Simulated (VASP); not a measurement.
AlTlO2:

```
Tl O Al
1.0
     3.39497    0.00000    0.00000
     0.00000    3.39497    0.00000
     0.00000    0.00000    4.89150
Tl O Al
1 2 1
Direct
  0.00000 0.00000 0.00000
  0.00000 0.00000 0.50000
  0.50000 0.50000 0.00000
  0.50000 0.50000 0.50000
```

The cell was built by a generator and needn't be a form met in nature.

Base run:

- Program: VASP 6.6.1
- Functional: r2SCAN
- Potentials or basis: VASP PAW PBE potentials, release 64 (Tl_d, O, Al)
- Cutoff: 520 eV
- k mesh: 8 × 8 × 6
- Occupations: fermi-dirac, width 0.02 eV
- Spin: no spin polarisation

Its results: band gap on the k mesh none (metal or under the smearing width); pressure -0.1 GPa.

The run is repeated on the same cell with these changes: functional from r2SCAN to PBE; further incar settings from ALGO = Normal; EDIFF = 1e-07; NBANDS = 22 to ALGO = Normal; EDIFF = 1e-06; NBANDS = 22. What comes out?

Band gap on the k mesh none (metal or under the smearing width); pressure 2.8 GPa.

Caveats: the PAW data sets were made with another functional, which shifts forces and pressure a little (some runs).

Not every run made on this cell is shown here.

Wall-clock times with 4 atoms in the input: PBE single point, 94 s; r2SCAN single point, 4.2 min. They ran on one MPI rank of AMD EPYC 7R13 (Zen 3). Launch command: `mpirun -np 1 vasp_std > vasp.out`. The times give a sense of scale, and aren't a controlled comparison. The hosts were shared with other jobs, which can slow a run.
